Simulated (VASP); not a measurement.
# Be4Si3N8 (a cell with a defect) in VASP: a series of runs

Runs on Be4Si3N8 (a cell with a defect). Level: PBE. Tasks: single point.

Everything below comes from runs of VASP 6.6.1. Logs are shortened: lines on timing, memory, paths and dates and some standing lists are left out, and cuts for length are marked.

### 1 The structure

The cell holds a defect, 15 atoms: a = 5.037 Å, b = 5.630 Å, c = 4.663 Å, α = 91.93°, β = 90.03°, γ = 92.96°.

The cell was built by a generator and needn't be a form met in nature.

### 2 Single point, PBE, collinear spin, twin_end start

INCAR reads:

```
PREC     = Accurate       # precision mode
ENCUT    = 520            # plane-wave cutoff, eV
EDIFF    = 1E-6           # SCF threshold, eV
ISMEAR   = -1             # smearing method
SIGMA    = 0.1            # smearing width, eV
LREAL    = Auto         
LASPH    = True           # aspherical terms in the spheres
NELM     = 150            # most SCF steps
ALGO     = Fast           # electronic algorithm
ISIF     = 2              # what is computed and relaxed
LWAVE    = False          # write WAVECAR
LCHARG   = False          # write CHGCAR
ISPIN    = 2              # spin polarisation
MAGMOM   = 0.01 -0.01 0.12 0.37 0.01 0.49 -0.21 -0.01 0 0 0 0 0 0 0 # initial moments
LORBIT   = 11             # projections on sites
GGA      = PE             # functional
NBANDS   = 47             # bands
```

KPOINTS reads:

```
Automatic mesh
0
Gamma
  4 3 4
  0 0 0.5
```

POSCAR reads:

```
Be4Si3N8
1.0
    5.0357080000     -0.1280250000     -0.0023710000
   -0.1478320000      5.6276630000     -0.0956700000
   -0.0022260000     -0.0778080000      4.6621780000
N Be Si
8 4 3
Direct
    0.1021300000      0.1447200000      0.3678330000
    0.9115850000      0.8798720000      0.8601780000
    0.4362540000      0.6342550000      0.8715870000
    0.5774430000      0.3741790000      0.3832070000
    0.0811040000      0.6246030000      0.3919810000
    0.9164670000      0.3659290000      0.8815140000
    0.4214470000      0.1278520000      0.8874980000
    0.5891230000      0.8878820000      0.3771120000
    0.1030290000      0.6239470000      0.0097530000
    0.9254810000      0.3797810000      0.4659620000
    0.4255910000      0.1354100000      0.5057340000
    0.5729810000      0.8795350000      0.0007740000
    0.0834310000      0.1298290000      0.9811180000
    0.9278300000      0.8500720000      0.5086690000
    0.4107350000      0.6244120000      0.5131750000
```

Potentials or basis: VASP PAW PBE potentials, release 64 (N, Be, Si).

Run with:

```console
$ cat potpaw_PBE.64/N/POTCAR potpaw_PBE.64/Be/POTCAR potpaw_PBE.64/Si/POTCAR > POTCAR
$ mpirun -np 1 vasp_std > vasp.out
```

OUTCAR:

```text
PREC = Accurate
   ENCUT = 520
   EDIFF = 1E-6
   ISMEAR = -1
   LREAL = Auto
   LASPH = True
   NELM = 150
   ISIF = 2
   ISPIN = 2
   LORBIT = 11
   GGA = PE

 ion  position               nearest neighbor table
   1  0.102  0.145  0.368-  10 1.68  11 1.76  13 1.80  14 1.97
   2  0.912  0.880  0.860-  14 1.64  13 1.69  12 1.83   9 1.92
   3  0.436  0.634  0.872-  12 1.61  15 1.67   9 1.80
   4  0.577  0.374  0.383-  11 1.63  15 1.77  10 1.79
   5  0.081  0.625  0.392-  10 1.60  14 1.60  15 1.75   9 1.79
   6  0.916  0.366  0.882-  13 1.69   9 1.78  10 1.94
   7  0.421  0.128  0.887-  12 1.73  13 1.76  11 1.78
   8  0.589  0.888  0.377-  11 1.74  12 1.76  15 1.83  14 1.84
   9  0.103  0.624  0.010-   6 1.78   5 1.79   3 1.80   2 1.92
  10  0.925  0.380  0.466-   5 1.60   1 1.68   4 1.79   6 1.94  14 2.65  15 2.75  13 2.76
  11  0.426  0.135  0.506-   4 1.63   8 1.74   1 1.76   7 1.78  15 2.76
  12  0.573  0.880  0.001-   3 1.61   7 1.73   8 1.76   2 1.83  15 2.75
  13  0.083  0.130  0.981-   6 1.69   2 1.69   7 1.76   1 1.80  14 2.75  10 2.76  14 3.05
  14  0.928  0.850  0.509-   5 1.60   2 1.64   8 1.84   1 1.97  10 2.65  13 2.75  15 2.80  15 2.84
                            13 3.05
  15  0.411  0.624  0.513-   3 1.67   5 1.75   4 1.77   8 1.83  10 2.75  12 2.75  11 2.76  14 2.80
                            14 2.84

  LATTYP: Found a triclinic cell.
 ALAT       =     7.3584619290
 B/A-ratio  =     0.6845636712
 C/A-ratio  =     0.6336688030
 COS(alpha) =     0.0005237577
 COS(beta)  =     0.0261104182
 COS(gamma) =     0.6450489599

  Lattice vectors:

 A1 = (   4.8878760000,   5.4996380000,  -0.0980410000)
 A2 = (   5.0357080000,  -0.1280250000,  -0.0023710000)
 A3 = (   0.0022260000,   0.0778080000,  -4.6621780000)

Analysis of symmetry for initial positions (statically):
=====================================================================
 Subroutine PRICEL returns:
 Original cell was already a primitive cell.

 Routine SETGRP: Setting up the symmetry group for a
 triclinic supercell.

 Subroutine GETGRP returns: Found  1 space group operations
 (whereof  1 operations were pure point group operations)
 out of a pool of  2 trial point group operations.

The static configuration has the point symmetry C_1 .

Analysis of symmetry for dynamics (positions and initial velocities):
=====================================================================
 Subroutine PRICEL returns:
 Original cell was already a primitive cell.

 Routine SETGRP: Setting up the symmetry group for a
 triclinic supercell.

 Subroutine GETGRP returns: Found  1 space group operations
 (whereof  1 operations were pure point group operations)
 out of a pool of  2 trial point group operations.

The dynamic configuration has the point symmetry C_1 .

Analysis of structural, dynamic, and magnetic symmetry:
=====================================================================
 Subroutine PRICEL returns:
 Original cell was already a primitive cell.

 Routine SETGRP: Setting up the symmetry group for a
 triclinic supercell.

 Subroutine GETGRP returns: Found  1 space group operations
 (whereof  1 operations were pure point group operations)
 out of a pool of  2 trial point group operations.

The overall configuration has the point symmetry C_1 .

 Subroutine INISYM returns: Found  1 space group operations
 (whereof  1 operations are pure point group operations),
 and found     1 'primitive' translations

----------------------------------------------------------------------------------------

                                     Primitive cell

  volume of cell :     131.9969

  direct lattice vectors                    reciprocal lattice vectors
     5.035708000 -0.128025000 -0.002371000     0.198714683  0.005223093  0.000182047
    -0.147832000  5.627663000 -0.095670000     0.004523287  0.177862974  0.002970550
    -0.002226000 -0.077808000  4.662178000     0.000193878  0.003652485  0.214553075

  length of vectors
     5.037335713  5.630417204  4.662827763     0.198783397  0.177945278  0.214584249

  position of ions in fractional coordinates (direct lattice)
     0.102130000  0.144720000  0.367833000
[... 110 lines left out ...]
   ISYM   =      2    0-nonsym 1-usesym 2-fastsym
   POTIM  = 0.5000    time-step for ionic-motion
   TEBEG  =    0.0;   TEEND  =   0.0 temperature during run
   PSTRESS=    0.0 pullay stress
   NELECT =      60.0000    total number of electrons
   NUPDOWN=      -1.0000    fix difference up-down
   EMIN   =  10.00;   EMAX   =-10.00  energy-range for DOS
   EFERMI =   0.00;   METHOD = LEGACY
   ISMEAR =    -1;   SIGMA  =   0.10  broadening in eV -4-tet -1-fermi 0-gaus
   EFERMI_NEDOS =   21; number of points for ismear=-14 and -15
   IALGO  =     68    algorithm
   IMIX   =      4    mixing-type and parameters
     AMIX     =   0.40;   BMIX     =  1.00
     AMIX_MAG =   1.60;   BMIX_MAG =  1.00
  volume/ion in A,a.u.               =       8.80        59.38
  Fermi-wavevector in a.u.,A,eV,Ry     =   1.258744  2.378681 21.557559  1.584436
  Thomas-Fermi vector in A             =   2.392338
   LORBIT       =     11    0 simple, 1 ext, 2 COOP (PROOUT), +10 PAW based schemes
   GGA     = PE    functional components
   LHFCALC =     F    Hartree Fock is set to
   AEXX    =    0.0000 exact exchange contribution
   IVDW    =     0    specifies the selected vdW correction
   LEPSILON=     F    determine dielectric tensor
   LRPA    =     F    only Hartree local field effects (RPA)
 spin polarized calculation
 RMM-DIIS sequential band-by-band and
  energy-cutoff  :      520.00
  volume of cell :      132.00
 maximum number of plane-waves:      3573
 NGX is ok and might be reduce to    40
   NGX = 19   NGY = 21   NGZ = 17

 number of electron      60.0000003 magnetization       1.1376972

 Free energy of the ion-electron system (eV)
  ---------------------------------------------------
  ext. energy  EPLUGINS =         0.00000000
  ---------------------------------------------------
  free energy    TOTEN  =      -104.46387794 eV

  energy without entropy =     -104.33572836  energy(sigma->0) =     -104.39980315

 E-fermi :   5.2498     XC(G=0): -11.0823

 val. band max:        5.2468994070   @ k =   0.0000  -0.3333   0.1250
 cond. band min:       5.2588580635   @ k =   0.0000   0.0000   0.3750
 fundamental gap:      0.0119586565
 Fermi energy:         5.2497899205

 spin component 1

 k-point     1 :       0.0000    0.0000    0.1250
  band No.  band energies     occupation
      1     -11.8222      1.00000
      2      -9.9539      1.00000
      3      -9.1890      1.00000
      4      -8.8874      1.00000
      5      -8.4051      1.00000
      6      -7.9243      1.00000
[... 1069 lines left out ...]
     41      14.5447      0.00000
     42      15.0224      0.00000
 Fermi energy:         5.2497899205

 spin component 2

 k-point     1 :       0.0000    0.0000    0.1250
  band No.  band energies     occupation
      1     -11.7668      1.00000
      2      -9.9377      1.00000
      3      -9.0204      1.00000
      4      -8.7364      1.00000
      5      -8.2500      1.00000
      6      -7.7763      1.00000
[... 1069 lines left out ...]
     41      14.6090      0.00000
     42      15.0846      0.00000
 [bands above 42 left out]

------------------------ aborting loop because EDIFF is reached ----------------------------------------

  FORCE on cell =-STRESS in cart. coord.  units (eV):
  Direction    XX          YY          ZZ          XY          YZ          ZX
  --------------------------------------------------------------------------------------
  -------------------------------------------------------------------------------------
  Total       -1.1027606     11.1936583      4.9675710      0.6561512      4.7032996     -1.5061891
  in kB      -13.3852988    135.8685323     60.2963362      7.9643578     57.0886122    -18.2821114
  external PRESSURE =      60.9265232 kB  Pullay stress =       0.0000000 kB

 VOLUME and BASIS-vectors are now :
 -----------------------------------------------------------------------------
  energy-cutoff  :      520.00
  volume of cell :      132.00
      direct lattice vectors                 reciprocal lattice vectors
     5.035708000 -0.128025000 -0.002371000     0.198714683  0.005223093  0.000182047
    -0.147832000  5.627663000 -0.095670000     0.004523287  0.177862974  0.002970550
    -0.002226000 -0.077808000  4.662178000     0.000193878  0.003652485  0.214553075

 POSITION                                       TOTAL-FORCE (eV/Angst)
 -----------------------------------------------------------------------------------
      0.49208      0.77274      1.70082        -1.241798     -2.720232      0.527494
      4.45849      4.76799      3.92396         0.698429     -1.289560      2.799675
      2.10114      3.44571      4.00178        -2.542493      0.232177      0.997135
      2.85167      2.00201      1.74941         0.805684      0.850264      1.142201
      0.31521      3.47417      1.76754         2.740719     -1.431633     -2.303911
      4.55900      1.87341      4.07259         1.129278      2.195755     -1.542433
      2.10141      0.59650      4.12444        -0.511090     -0.873711     -1.284227
      2.83455      4.89194      1.67182         0.525774     -1.712142      0.712080
      0.42656      3.49741     -0.01447        -0.943415     -0.335671     -0.440430
      4.60327      1.98254      2.13387        -1.513406     -1.550752      0.840833
      2.12201      0.66821      2.34386         0.221004     -0.481758     -0.295739
      2.75534      4.87631     -0.08190         1.431310      0.562950      0.996696
      0.39876      0.64361      4.56153         0.846685      0.250308      2.445288
      4.54548      4.62555      2.28798        -3.132004      6.024117     -2.310089
      1.97489      3.42147      2.33180         1.485322      0.279888     -2.284575
 -----------------------------------------------------------------------------------
    total drift:                               -0.001870     -0.005332     -0.000959

  FREE ENERGIE OF THE ION-ELECTRON SYSTEM (eV)
  ---------------------------------------------------
  free  energy   TOTEN  =      -104.4638779373 eV

  energy  without entropy=     -104.3357283615  energy(sigma->0) =     -104.39980315

 total charge

# of ion       s       p       d       tot
------------------------------------------
    1        1.232   2.587   0.000   3.819
    2        1.245   2.703   0.000   3.948
    3        1.268   2.508   0.000   3.776
    4        1.274   2.423   0.000   3.697
    5        1.244   2.786   0.000   4.030
    6        1.270   2.419   0.000   3.689
    7        1.279   2.390   0.000   3.669
    8        1.232   2.597   0.000   3.829
    9        0.392   0.679   0.000   1.071
   10        0.441   0.813   0.000   1.254
   11        0.446   0.836   0.000   1.282
   12        0.445   0.823   0.000   1.268
   13        0.704   1.020   0.000   1.724
   14        0.708   1.021   0.000   1.729
   15        0.697   0.994   0.000   1.690
--------------------------------------------------
tot         13.876  26.598   0.000  40.474

 magnetization (x)

# of ion       s       p       d       tot
------------------------------------------
    1        0.001   0.012   0.000   0.013
    2        0.000  -0.009   0.000  -0.009
    3        0.009   0.116   0.000   0.125
    4        0.016   0.366   0.000   0.383
    5        0.000   0.011   0.000   0.011
    6        0.028   0.452   0.000   0.479
    7       -0.008  -0.202   0.000  -0.210
    8       -0.000  -0.007   0.000  -0.007
    9       -0.002   0.003   0.000   0.001
   10       -0.002   0.001   0.000  -0.001
   11        0.000   0.000   0.000   0.000
   12        0.004   0.009   0.000   0.013
   13        0.001   0.006   0.000   0.007
   14        0.000   0.000   0.000   0.000
   15       -0.002  -0.003   0.000  -0.005
--------------------------------------------------
tot          0.045   0.755   0.000   0.800
```

It took 4.3 min on 1 thread of Intel Xeon 6975P-C (Granite Rapids), shared host; peak memory 0.38 GiB.

Results:

* Free energy: -104.4639 eV
* Pressure: 6.1 GPa
* Largest force: 7.172 eV/Å
* Band gap on the k mesh: none (metal or under the smearing width)
* Net moment: 1.14 μB per cell
* Site moments: N +0.01, -0.01, +0.12, +0.38, +0.48, -0.21; Be +0.00, -0.00, +0.01; Si +0.01, +0.00, -0.01 μB
* Valence electrons inside the program's atomic spheres: N 3.82, 3.95, 3.78, 3.70, 4.03, 3.69, 3.67, 3.83; Be 1.07, 1.25, 1.28, 1.27; Si 1.72, 1.73, 1.69

Forces on the atoms (eV/Å):
```
N   -1.242 -2.720  0.527
N    0.698 -1.290  2.800
N   -2.542  0.232  0.997
N    0.806  0.850  1.142
N    2.741 -1.432 -2.304
N    1.129  2.196 -1.542
N   -0.511 -0.874 -1.284
N    0.526 -1.712  0.712
Be  -0.943 -0.336 -0.440
Be  -1.513 -1.551  0.841
Be   0.221 -0.482 -0.296
Be   1.431  0.563  0.997
Si   0.847  0.250  2.445
Si  -3.132  6.024 -2.310
Si   1.485  0.280 -2.285
```

Levels at points of the mesh, in eV from the Fermi level:
Spin up:
```
           k point  band 27  band 28  band 29  band 30  band 31  band 32  band 33  band 34  band 35  band 36
(0.00, 0.00, 0.12)    -0.73    -0.53    -0.27     0.07     0.13     0.94     5.73     6.35     6.60     7.48
```
Spin down:
| k point | band 27 | band 28 | band 29 | band 30 | band 31 | band 32 | band 33 | band 34 |
| --- | --- | --- | --- | --- | --- | --- | --- | --- |
| (0.00, 0.00, 0.12) | -0.53 | -0.39 | -0.07 | 0.59 | 0.83 | 1.09 | 5.79 | 6.41 |

Caveat: the k mesh is coarse (spacing up to 0.37 Å⁻¹), so the values aren't converged.

### 3 Single point, PBE

INCAR reads:

```
SYSTEM = Be4Si3N8
  PREC = Accurate
  ENCUT = 520
  EDIFF = 1E-7
  ISMEAR = -1
  SIGMA = 0.1
  LREAL = Auto
  LASPH = .True.
  NELM = 100
  ALGO = Fast
  ISIF = 2
  LWAVE = .False.
  LCHARG = .True.
  GGA = PE
  LELF = .True.
  LVHAR = .True.
  NBANDS = 43
```

KPOINTS is that of step 2.

POSCAR is that of step 2.

Potentials or basis: VASP PAW PBE potentials, release 64 (N, Be, Si).

Run with:

```console
$ cat potpaw_PBE.64/N/POTCAR potpaw_PBE.64/Be/POTCAR potpaw_PBE.64/Si/POTCAR > POTCAR
$ mpirun -np 1 vasp_std > vasp.out
```

It took 1.7 min on 1 thread of Intel Xeon 6975P-C (Granite Rapids), shared host; peak memory 0.27 GiB.

Results (log left out):

```yaml
Free_energy: -104.3318 eV
Pressure: 5.5 GPa
Largest_force: 7.210 eV/Å
Band_gap_on_the_k_mesh: none (metal or under the smearing width)
```

Forces in eV/Å, atoms in the order of the input:
```
N   -1.250 -2.785  0.600
N    0.629 -1.369  2.786
N   -2.457  0.308  0.925
N    0.913  0.782  1.241
N    2.762 -1.448 -2.303
N    1.049  2.072 -1.283
N   -0.390 -0.830 -1.253
N    0.493 -1.763  0.679
Be  -1.026 -0.444 -0.488
Be  -1.511 -1.517  0.835
Be   0.250 -0.496 -0.365
Be   1.482  0.568  1.008
Si   0.743  0.470  2.316
Si  -3.137  6.062 -2.324
Si   1.448  0.390 -2.375
```

Stress tensor (GPa, compression positive):
```
-1.62  0.79 -1.62
 0.79 13.39  5.72
-1.62  5.72  4.76
```

Levels at points of the mesh, in eV from the Fermi level:
```
           k point  band 28  band 29  band 30  band 31  band 32  band 33
(0.00, 0.00, 0.12)    -0.45    -0.24     0.23     0.39     0.72     5.70
```

Caveat: the k mesh is coarse (spacing up to 0.37 Å⁻¹), so the values aren't converged.
